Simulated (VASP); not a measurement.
Method: LDA (Ceperley-Alder, Perdew-Zunger), VASP's LDA PAW potentials (set 64) (plane waves; VASP).

VASP ran on this input.

KPOINTS:
```
k-points along high-symmetry lines
10
Line-mode
Reciprocal
  0.000000   0.000000   0.000000 ! GAMMA
  0.000000   0.000000   0.500000 ! X

  0.000000   0.000000   0.500000 ! X
  0.250000   0.250000   0.250000 ! P

  0.250000   0.250000   0.250000 ! P
  0.000000   0.500000   0.000000 ! N

  0.000000   0.500000   0.000000 ! N
  0.000000   0.000000   0.000000 ! GAMMA

  0.000000   0.000000   0.000000 ! GAMMA
  0.500000   0.500000  -0.500000 ! M

  0.500000   0.500000  -0.500000 ! M
  0.325321   0.674679  -0.325321 ! S

 -0.325321   0.325321   0.325321 ! S_0
  0.000000   0.000000   0.000000 ! GAMMA

  0.000000   0.000000   0.500000 ! X
 -0.150641   0.150641   0.500000 ! R

  0.500000   0.500000  -0.150641 ! G
  0.500000   0.500000  -0.500000 ! M
```

POSCAR:
```
Ta5Si3
1
   -3.2357168114     3.2357168114     5.8706109096
    3.2357168114    -3.2357168114     5.8706109096
    3.2357168114     3.2357168114    -5.8706109096
Si Ta
6 10
Direct
  0.2500000000   0.2500000000   0.0000000000
  0.7500000000   0.7500000000   0.0000000000
  0.8700326070   0.3700326070   0.2400652140
  0.3700326070   0.1299673930   0.5000000000
  0.1299673930   0.6299673930   0.7599347860
  0.6299673930   0.8700326070   0.5000000000
  0.8151565582   0.3151565582   0.8297867920
  0.3151565582   0.4853697662   0.5000000000
  0.4853697662   0.9853697662   0.1702132080
  0.9853697662   0.8151565582   0.5000000000
  0.6848434418   0.5146302338   0.5000000000
  0.1848434418   0.6848434418   0.1702132080
  0.0146302338   0.1848434418   0.5000000000
  0.5146302338   0.0146302338   0.8297867920
  1.0000000000   1.0000000000   0.0000000000
  0.5000000000   0.5000000000   0.0000000000
```

### INCAR
```
ALGO = Normal
EDIFF = 1E-7
ENCUT = 400
ICHARG = 11
ISMEAR = 0
LASPH = .TRUE.
LCHARG = .FALSE.
LMAXMIX = 6
LORBIT = 11
LREAL = Auto
LWAVE = .FALSE.
NELM = 100
PREC = Accurate
SIGMA = 0.05
SYSTEM = Ta5Si3
```

POTCAR, in this order: Si Ta_pv (LDA.64 set). Program: vasp_std. Read from the step before: CHGCAR.

Output

File OSZICAR:
```
       N       E                     dE             d eps       ncg     rms          rms(c)
DAV:   1     0.114837318863E+04    0.11484E+04   -0.62125E+04 14856   0.139E+03
DAV:   2    -0.102855460124E+03   -0.12512E+04   -0.12190E+04 16032   0.435E+02
DAV:   3    -0.171620483122E+03   -0.68765E+02   -0.66594E+02 18232   0.881E+01
DAV:   4    -0.173886090134E+03   -0.22656E+01   -0.22129E+01 17520   0.140E+01
DAV:   5    -0.173963157095E+03   -0.77067E-01   -0.76595E-01 18312   0.237E+00
DAV:   6    -0.173965228517E+03   -0.20714E-02   -0.20673E-02 17688   0.391E-01
DAV:   7    -0.173965322250E+03   -0.93733E-04   -0.93669E-04 18792   0.746E-02
DAV:   8    -0.173965325060E+03   -0.28104E-05   -0.28093E-05 17664   0.126E-02
DAV:   9    -0.173965325214E+03   -0.15332E-06   -0.15334E-06 14256   0.242E-03
DAV:  10    -0.173965325223E+03   -0.90822E-08   -0.88696E-08 11712   0.696E-04
   1 F= -.17396533E+03 E0= -.17396300E+03  d E =-.465672E-02
```

**OUTCAR**
```
 val. band max:        8.0398576339   @ k =   0.0000   0.1667   0.0000

 cond. band min:       8.0545876932   @ k =  -0.1339   0.1339   0.5000



 k-point     1 :       0.0000    0.0000    0.0000
  band No.  band energies     occupation
      1     -26.5144      2.00000
      2     -26.4858      2.00000
      3     -26.4550      2.00000
      4     -26.4316      2.00000
      5     -26.4316      2.00000
      6     -26.3722      2.00000
      7     -26.3575      2.00000
      8     -26.3575      2.00000
      9     -26.2463      2.00000
     10     -26.2269      2.00000
     11     -26.2269      2.00000
     12     -26.1858      2.00000
     13     -26.1749      2.00000
     14     -26.1472      2.00000
     15     -26.1472      2.00000
     16     -26.1267      2.00000
     17     -26.0982      2.00000
     18     -26.0903      2.00000
     19     -25.9937      2.00000
     20     -25.9832      2.00000
     21     -25.9832      2.00000
     22     -25.9712      2.00000
     23     -25.8934      2.00000
     24     -25.8934      2.00000
     25     -25.8396      2.00000
     26     -25.8395      2.00000
     27     -25.7640      2.00000
     28     -25.7640      2.00000
     29     -25.7479      2.00000
     30     -25.7345      2.00000
     31      -3.9697      2.00000
     32      -2.2127      2.00000
     33      -0.8161      2.00000
     34      -0.2292      2.00000
     35       0.2546      2.00000
     36       0.2546      2.00000
     37       1.6678      2.00000
     38       2.0601      2.00000
     39       2.1325      2.00000
     40       2.3828      2.00000
     41       2.3828      2.00000
     42       2.9038      2.00000
     43       3.7935      2.00000
     44       3.7935      2.00000
     45       4.2963      2.00000
     46       4.4115      2.00000
     47       4.5046      2.00000
     48       4.5046      2.00000
     49       4.7621      2.00000
     50       4.7621      2.00000
     51       4.8806      2.00000
     52       4.9178      2.00000
...
```

The density is held fixed in this step, so its total energy and stress have no physical meaning. Unless said otherwise, spin-orbit coupling is left out, though it shifts the bands of the heavy elements here.

The structure comes from a measured Ta5Si3 entry (I4/mcm) of the Crystallography Open Database, whose conditions weren't checked. It was relaxed first.
